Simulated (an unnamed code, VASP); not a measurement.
**C ((4,2) C nanotube): VASP beside the unnamed code**

Aim: how closely do two programs agree when they are given the same cell, functional and k mesh? Of the first pair: The structure shown is the start of the unnamed-code relaxation below; VASP solves that cell, so the two are compared at the walk's first step.

Method: plane waves, with VASP 6.6.1 beside it; PBE, in the unnamed code.

### 1. Set-up

The cell holds 56 atoms: 56 C. Cell: a = 10.943 Å, b = 10.943 Å, c = 11.271 Å, α = 90.0°, β = 90.0°, γ = 90.0°. Vacuum lies along a and b. The structure's axis is c.

### 2. The unnamed code: relaxation, PBE

The unnamed code runs on its default PAW (the set named soft_2) files.

The two programs are compared at the cell with which this relaxation starts, whose forces are those of its first step.

Input file input.yaml:

```yaml
crystal:
  lattice:
    - [10.943, 0.0, 0.0]
    - [0.0, 10.943, 0.0]
    - [0.0, 0.0, 11.2709005851]
  atoms:
    - { symbol: C, position: [0.310700905, 0.499983952, 0.0] }
    - { symbol: C, position: [0.689267, 0.499983952, 0.0] }
    - { symbol: C, position: [0.457864512, 0.684521279, 0.047619048] }
    - { symbol: C, position: [0.542103393, 0.315446626, 0.047619048] }
    - { symbol: C, position: [0.417857116, 0.329445819, 0.071428571] }
    - { symbol: C, position: [0.582110789, 0.670522085, 0.071428571] }
    - { symbol: C, position: [0.315446626, 0.542103393, 0.119047619] }
    - { symbol: C, position: [0.684521279, 0.457864512, 0.119047619] }
    - { symbol: C, position: [0.381967902, 0.647971398, 0.142857143] }
    - { symbol: C, position: [0.618000002, 0.351996507, 0.142857143] }
    - { symbol: C, position: [0.381967902, 0.351996507, 0.19047619] }
    - { symbol: C, position: [0.618000002, 0.647971398, 0.19047619] }
    - { symbol: C, position: [0.315446626, 0.457864512, 0.214285714] }
    - { symbol: C, position: [0.684521279, 0.542103393, 0.214285714] }
    - { symbol: C, position: [0.417857116, 0.670522085, 0.261904762] }
    - { symbol: C, position: [0.582110789, 0.329445819, 0.261904762] }
    - { symbol: C, position: [0.457864512, 0.315446626, 0.285714286] }
    - { symbol: C, position: [0.542103393, 0.684521279, 0.285714286] }
    - { symbol: C, position: [0.310700905, 0.499983952, 0.333333333] }
    - { symbol: C, position: [0.689267, 0.499983952, 0.333333333] }
    - { symbol: C, position: [0.351996507, 0.618000002, 0.357142857] }
    - { symbol: C, position: [0.647971398, 0.381967902, 0.357142857] }
    - { symbol: C, position: [0.417857116, 0.329445819, 0.404761905] }
    - { symbol: C, position: [0.582110789, 0.670522085, 0.404761905] }
    - { symbol: C, position: [0.329445819, 0.417857116, 0.428571429] }
    - { symbol: C, position: [0.670522085, 0.582110789, 0.428571429] }
    - { symbol: C, position: [0.381967902, 0.647971398, 0.476190476] }
    - { symbol: C, position: [0.618000002, 0.351996507, 0.476190476] }
    - { symbol: C, position: [0.499983952, 0.689267, 0.5] }
    - { symbol: C, position: [0.499983952, 0.310700905, 0.5] }
    - { symbol: C, position: [0.315446626, 0.457864512, 0.547619048] }
    - { symbol: C, position: [0.684521279, 0.542103393, 0.547619048] }
    - { symbol: C, position: [0.329445819, 0.582110789, 0.571428571] }
    - { symbol: C, position: [0.670522085, 0.417857116, 0.571428571] }
    - { symbol: C, position: [0.457864512, 0.315446626, 0.619047619] }
    - { symbol: C, position: [0.542103393, 0.684521279, 0.619047619] }
    - { symbol: C, position: [0.351996507, 0.381967902, 0.642857143] }
    - { symbol: C, position: [0.647971398, 0.618000002, 0.642857143] }
    - { symbol: C, position: [0.351996507, 0.618000002, 0.69047619] }
    - { symbol: C, position: [0.647971398, 0.381967902, 0.69047619] }
    - { symbol: C, position: [0.457864512, 0.684521279, 0.714285714] }
    - { symbol: C, position: [0.542103393, 0.315446626, 0.714285714] }
    - { symbol: C, position: [0.329445819, 0.417857116, 0.761904762] }
    - { symbol: C, position: [0.670522085, 0.582110789, 0.761904762] }
    - { symbol: C, position: [0.315446626, 0.542103393, 0.785714286] }
    - { symbol: C, position: [0.684521279, 0.457864512, 0.785714286] }
    - { symbol: C, position: [0.499983952, 0.689267, 0.833333333] }
    - { symbol: C, position: [0.499983952, 0.310700905, 0.833333333] }
    - { symbol: C, position: [0.381967902, 0.351996507, 0.857142857] }
    - { symbol: C, position: [0.618000002, 0.647971398, 0.857142857] }
    - { symbol: C, position: [0.329445819, 0.582110789, 0.904761905] }
    - { symbol: C, position: [0.670522085, 0.417857116, 0.904761905] }
    - { symbol: C, position: [0.417857116, 0.670522085, 0.928571429] }
    - { symbol: C, position: [0.582110789, 0.329445819, 0.928571429] }
    - { symbol: C, position: [0.351996507, 0.381967902, 0.976190476] }
    - { symbol: C, position: [0.647971398, 0.618000002, 0.976190476] }
kpoints:
  mp_grid: { grid: [1, 1, 8] }
scf:
  occupations: { method: fermi_dirac, width: 0.05 }
hamiltonian:
  xc: pbe
relax:
  cell: { fix: [a, b, alpha, beta, gamma] }
  max_steps: 60
```

Started as:

```bash
> dft run input.yaml --threads 4 --pin off --max-ram 16384MiB --backend cpu --events-out ev --progress --plain --runs-dir out
```

Numbers of over 12 decimals in the logs are rounded to 6 here.

The program printed:

```text
Engine: dft, x86_64-unknown-linux-gnu
Pseudopotentials: kind: paw
Pseudopotential: C, paw, valence charge 4, recommended cutoff 420 eV (normal), C.paw
Functional definition: PBE
  parameter kappa = 0.804
  parameter beta = 0.066725
  exchange = pbe_x(kappa = kappa, mu = beta*pi^2/3)
  correlation = pbe_c(beta = beta)
Crystal: 56 atoms, lattice volume = 1349.682 Å³
Basis set: ecut = 420 eV, 26349 PW (Γ), exchange–correlation on 150×150×160 points (8 copies of the dense FFT grid, shifted against one another)
Bands: 168, of which v1, the nominal top of the filled ones, is band 112 counted from 1 (111 counted from 0)
Symmetry: 8 space group operations
Space group: P4222 (ITA 93), of the structure as read, at distance tolerance 1.1e-4 Å
k-points: 5 of 8
Non-local potential: C, projectors of the file, l = 0: 2, l = 1: 2, l = 2: 1
PAW form: soft (Blöchl's): semilocal exchange-correlation on the pseudo side does not see the compensation charge
PAW one-centre angular grid: C, 110 points (default); XC on 64 Gauss nodes
Initial density: superposition of atomic densities (neutral atoms: chi_scale 0, normalization atom), corrected by the library's trained network
Initial wavefunctions: pseudopotential atomic-orbital guess
Functional: x = pbe(κ = 0.804, μ = 0.219515), c = pbe(β = 0.066725)
SCF iter   1: F=—  HF=-14025.317299 eV  |F-HF|=—  |Δ(HF+E_count)|=         —  Δρ=5.86e-3  dr2=2.43e-1  ethr=1.77e-3  ⟨swp⟩=11.4  Hψ=5052  notcnv=0  defer=155
preconditioner: auto → Resta (q_TF=auto, 2.023 Å⁻¹)  ε∞=2.1  [insulator: Δε(μ)=0.257 eV  Ē_g=14.148 eV  σ=0.050 eV  W_gap=0.83  n_scr=178 (ndim 8)  ℏωp=15.1 eV  f_vac=0.615  D(μ)=1.71/eV (n_scr^D=0)  ε∞_Penn≈2.1  vacuum switching on, ρ_ref=1.5e-2 e/Å³]
SCF iter   2: F=—  HF=-14025.343570 eV  |F-HF|=—  |Δ(HF+E_count)|=   2.63e-2  Δρ=2.96e-3  dr2=6.25e-2  ethr=1.09e-4  ⟨swp⟩=2.0  Hψ=1235  notcnv=0  defer=206
SCF iter   3: F=—  HF=-14025.368593 eV  |F-HF|=—  |Δ(HF+E_count)|=   2.50e-2  Δρ=2.40e-4  dr2=1.32e-3  ethr=2.79e-5  ⟨swp⟩=2.0  Hψ=1197  notcnv=0  defer=206
SCF iter   4: F=—  HF=-14025.369406 eV  |F-HF|=—  |Δ(HF+E_count)|=   8.13e-4  Δρ=1.67e-4  dr2=8.14e-4  ethr=5.91e-7  ⟨swp⟩=2.0  Hψ=1136  notcnv=0  defer=206
SCF iter   5: F=—  HF=-14025.369308 eV  |F-HF|=—  |Δ(HF+E_count)|=   9.83e-5  Δρ=5.93e-5  dr2=8.37e-5  ethr=3.63e-7  ⟨swp⟩=2.0  Hψ=994  notcnv=0  defer=206
SCF iter   6: F=—  HF=-14025.367474 eV  |F-HF|=—  |Δ(HF+E_count)|=   1.83e-3  Δρ=1.61e-5  dr2=2.98e-6  ethr=3.74e-8  ⟨swp⟩=2.0  Hψ=1048  notcnv=0  defer=206
SCF iter   7: F=—  HF=-14025.367479 eV  |F-HF|=—  |Δ(HF+E_count)|=   4.81e-6  Δρ=3.83e-6  dr2=1.73e-7  ethr=1.33e-9  ⟨swp⟩=2.0  Hψ=1163  notcnv=0  defer=206
SCF iter   8: F=-14025.367479 eV  HF=-14025.367479 eV  |F-HF|=4.11e-8  |Δ(HF+E_count)|=   2.46e-7  Δρ=1.68e-6  dr2=6.54e-8  ethr=4.46e-11  ⟨swp⟩=4.2  Hψ=2543  notcnv=0
SCF 1 converged in 8 iterations: F = -14025.367479 eV  dr2 = 6.54e-8
  greatest PAW one-centre occupation: 0.678 electrons in one spin orbital (limit 2), on the C atom at site 54 (counted from 0), in its partial waves of l = 0
relax step   1: F+E_penalty+E_count = -14025.36747880 eV  Δ(F+E_penalty+E_count) = +0.000e0 eV  max|allowed force component| = 1.002e0 eV/Å  Δτ_max = 0.0000 Å  P = +5.505 GPa  Ω = 1349.682 Å³  fix = [a, b, alpha, beta, gamma]  reactions: a +6.917, b +6.917 GPa  (8 SCF iters, dr2 threshold 1.00e-7 eV, accepted)
Crystal: 56 atoms, lattice volume = 1347.786 Å³
Basis set: ecut = 420 eV, 26317 PW (Γ), exchange–correlation on 150×150×160 points (8 copies of the dense FFT grid, shifted against one another)
Initial density: handed on by an earlier stage of this run
Initial wavefunctions: those handed on with the density
iter 1 solved again at ethr=7.98e-4 eV; its pass at ethr=3.10e-3 eV (dr2=1.79e0 eV) is discarded
SCF iter   1: F=—  HF=-14027.674475 eV  |F-HF|=—  |Δ(HF+E_count)|=         —  Δρ=1.21e-2  dr2=1.73e0  ethr=7.98e-4  ⟨swp⟩=5.4  Hψ=3790  notcnv=0
preconditioner: auto → LDOS  [insulator: Δε(μ)=0.156 eV  Ē_g=13.631 eV  σ=0.050 eV  W_gap=0.62  n_scr=178 (ndim 8)  ℏωp=15.1 eV  f_vac=0.597  D(μ)=3.51/eV (n_scr^D=6)  ε∞_Penn≈2.2  β→1.0]
SCF iter   2: F=—  HF=-14027.942310 eV  |F-HF|=—  |Δ(HF+E_count)|=   2.68e-1  Δρ=7.86e-3  dr2=2.52e0  ethr=7.73e-4  ⟨swp⟩=4.4  Hψ=3038  notcnv=0  defer=172
preconditioner: auto → Resta (q_TF=auto, 2.023 Å⁻¹)  ε∞=2.2  [insulator: Δε(μ)=0.368 eV  Ē_g=13.958 eV  σ=0.050 eV  W_gap=0.94  n_scr=178 (ndim 8)  ℏωp=15.1 eV  f_vac=0.600  D(μ)=0.56/eV (n_scr^D=0)  ε∞_Penn≈2.2  vacuum switching on, ρ_ref=1.4e-2 e/Å³  β→0.5]
SCF iter   3: F=—  HF=-14027.182848 eV  |F-HF|=—  |Δ(HF+E_count)|=   7.59e-1  Δρ=2.02e-3  dr2=3.12e-2  ethr=7.73e-4  ⟨swp⟩=3.0  Hψ=1105  notcnv=0  defer=172
SCF iter   4: F=—  HF=-14027.178649 eV  |F-HF|=—  |Δ(HF+E_count)|=   4.20e-3  Δρ=1.85e-4  dr2=1.01e-3  ethr=1.39e-5  ⟨swp⟩=2.0  Hψ=1137  notcnv=0  defer=194
[...]
E sigma→0 (E₀):  -14027.393033 eV
Entropy (-TS):   -0.021466 eV (-0.383 meV/atom)
Fermi energy:    -0.648825 eV
--- Per-component energies (eV) ---
  E_band       = -2102.374100
  E_kinetic    = 5068.846768
  E_local      = -46462.921438  (includes V_loc(G=0)·N_el)
  E_nonlocal   = 1523.346832
  E_hartree    = 20728.591795
  E_xc         = -2675.926182
  E_vxc        = -3312.313006  (∫ρ·V_xc dr)
  E_paw        = -5559.664825  (= ΣΔE_a)
  E_vpaw       = -376.517920  (= ΣTr[D̂ρ^β])
  E_aug_tail   = 0.000425  (compensation charges beyond the density's cutoff)
  E_ewald      = 13350.344324
  E_smearing   = -0.021466  (= −TS)
  E_closure    = -0.000000  (closes the sum)
  Σ components = -14027.403766   (vs F -14027.403766, Δ=0.00e0)
--- Forces (eV/Å), atoms counted from 1 ---
  atom   1  C      0.00054276     0.00114912     0.00280394
  atom   2  C     -0.00054276    -0.00114912     0.00280394
  atom   3  C     -0.00049675    -0.00021016    -0.00189844
  atom   4  C      0.00049675     0.00021016    -0.00189844
  atom   5  C     -0.00087712     0.00109418     0.00164448
  atom   6  C      0.00087712    -0.00109418     0.00164448
  atom   7  C      0.00066360    -0.00206229    -0.00221828
  atom   8  C     -0.00066360     0.00206229    -0.00221828
  atom   9  C     -0.00004719     0.00050490     0.00223311
  atom  10  C      0.00004719    -0.00050490     0.00223311
  atom  11  C     -0.00004719    -0.00050490    -0.00223311
  atom  12  C      0.00004719     0.00050490    -0.00223311
  atom  13  C      0.00066360     0.00206229     0.00221828
  atom  14  C     -0.00066360    -0.00206229     0.00221828
  atom  15  C     -0.00087712    -0.00109418    -0.00164448
  atom  16  C      0.00087712     0.00109418    -0.00164448
  atom  17  C     -0.00049675     0.00021016     0.00189844
  atom  18  C      0.00049675    -0.00021016     0.00189844
  atom  19  C      0.00054276    -0.00114912    -0.00280394
  atom  20  C     -0.00054276     0.00114912    -0.00280394
  atom  21  C      0.00091927     0.00076112     0.00243148
  atom  22  C     -0.00091927    -0.00076112     0.00243148
  atom  23  C      0.00091829    -0.00012247    -0.00151359
  atom  24  C     -0.00091829     0.00012247    -0.00151359
[...]
atom  49  C     -0.00076112     0.00091927     0.00243148
  atom  50  C      0.00076112    -0.00091927     0.00243148
  atom  51  C     -0.00012247    -0.00091829    -0.00151359
  atom  52  C      0.00012247     0.00091829    -0.00151359
  atom  53  C      0.00091829     0.00012247     0.00151359
  atom  54  C     -0.00091829    -0.00012247     0.00151359
  atom  55  C      0.00091927    -0.00076112    -0.00243148
  atom  56  C     -0.00091927     0.00076112    -0.00243148
  max |Σ_I F_I| component: 1.30e-18 eV/Å
--- Stress (GPa, compression-positive) ---
       -0.008413       0.000000       0.000000
        0.000000      -0.008413      -0.000000
        0.000000      -0.000000      -0.000914
  P = ⅓ Tr σ = -0.0059 GPa (-0.059 kbar)
--- Relaxed structure (5 steps of the walk, 5 accepted, 1 SCFs on fresh bases) ---
  F+E_penalty+E_count = -14027.40376614 eV   max|allowed force component| = 2.804e-3 eV/Å   (the final SCF, on the basis selected at the relaxed cell)
  cell:  # Å, volume = 1351.4253 Å³
    - [10.943, 0.0, 0.0]
    - [0.0, 10.943, 0]
    - [0.0, 0, 11.285459]
  atoms:
    - { symbol: C, position: [0.304172, 0.499868, 0.000350117] }
    - { symbol: C, position: [0.695796, 0.500100, 0.000350117] }
    - { symbol: C, position: [0.456506, 0.690990, 0.047265] }
    - { symbol: C, position: [0.543462, 0.308977, 0.047265] }
    - { symbol: C, position: [0.415084, 0.323415, 0.071772] }
    - { symbol: C, position: [0.584883, 0.676552, 0.071772] }
    - { symbol: C, position: [0.309113, 0.543673, 0.118706] }
    - { symbol: C, position: [0.690855, 0.456295, 0.118706] }
    - { symbol: C, position: [0.377787, 0.653082, 0.143199] }
    - { symbol: C, position: [0.622181, 0.346886, 0.143199] }
    - { symbol: C, position: [0.377787, 0.346886, 0.190134] }
    - { symbol: C, position: [0.622181, 0.653082, 0.190134] }
    - { symbol: C, position: [0.309113, 0.456295, 0.214627] }
    - { symbol: C, position: [0.690855, 0.543673, 0.214627] }
    - { symbol: C, position: [0.415084, 0.676552, 0.261561] }
    - { symbol: C, position: [0.584883, 0.323415, 0.261561] }
    - { symbol: C, position: [0.456506, 0.308977, 0.286068] }
    - { symbol: C, position: [0.543462, 0.690990, 0.286068] }
    - { symbol: C, position: [0.304172, 0.500100, 0.332983] }
    - { symbol: C, position: [0.695796, 0.499868, 0.332983] }
    - { symbol: C, position: [0.346772, 0.622044, 0.357479] }
    - { symbol: C, position: [0.653195, 0.377924, 0.357479] }
    - { symbol: C, position: [0.414908, 0.323560, 0.404419] }
    - { symbol: C, position: [0.585060, 0.676408, 0.404419] }
[...]
- { symbol: C, position: [0.377924, 0.346772, 0.857479] }
    - { symbol: C, position: [0.622044, 0.653195, 0.857479] }
    - { symbol: C, position: [0.323560, 0.585060, 0.904419] }
    - { symbol: C, position: [0.676408, 0.414908, 0.904419] }
    - { symbol: C, position: [0.414908, 0.676408, 0.928915] }
    - { symbol: C, position: [0.585060, 0.323560, 0.928915] }
    - { symbol: C, position: [0.346772, 0.377924, 0.975854] }
    - { symbol: C, position: [0.653195, 0.622044, 0.975854] }
```

Run time: 1.7 min. Hardware: 4 threads of Intel Xeon Platinum 8488C (Sapphire Rapids), shared host; peak memory 3.8 GiB.

In the SCF lines HF is the Harris–Foulkes energy and dr2 the Hartree energy of the density residual, in eV; the loop may stop once dr2 is under the threshold and the program's other checks hold. Hψ counts applications of the Hamiltonian.

[end of part 1 of 2]

[Lines on the potential files, build, host, timing and source positions are cut from VASP's logs without a mark.]

[Logs are printed without paths, hosts, clocks, repeated set-up lines and the standing remarks that a program may print on its own settings, such as how far it seeks lower states.]

[Hosts, paths, dates, database ids (printed as entryN), source tags and the programs' standing remarks are cut or masked in the printed files.]

[VASP runs that did not converge can be left out without a line of their own.]
